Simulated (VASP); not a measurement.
Here is the system:

```yaml
crystal:
  lattice:
    - [1.50316, -2.60355, 0.00000]
    - [1.50316, 2.60355, 0.00000]
    - [0.00000, 0.00000, 3.29222]
  atoms:
    - { symbol: Al, position: [0.00000, 0.00000, 0.00000] }
    - { symbol: B, position: [0.33333, 0.66667, 0.50000] }
    - { symbol: B, position: [0.66667, 0.33333, 0.50000] }
```

These are PBE GGA, VASP's PBE PAW potentials (set 64) (plane waves; VASP 6.6.1) values and carry that method's errors. Settings: 600 eV cut-off, 12×12×8 Γ-centred mesh, first-order Methfessel-Paxton smearing of 0.10 eV, potentials Al B.

Question: Predict the energy per atom (σ→0), band gap (on the k-mesh) with the smallest direct gap where there is one.

Answer: 
| Property | Result |
|---|---|
| band gap (on the k-mesh) | none (metal, semimetal or under 0.01 eV) |
| energy per atom (σ→0) | -5.762 eV/atom |

The absolute energy has meaning only against runs of the same code, potentials and settings.

The compound is AlB2 in the AlB2 type structure. It was relaxed first. The electron count is odd and the run is not spin-polarised, which forces a metal.
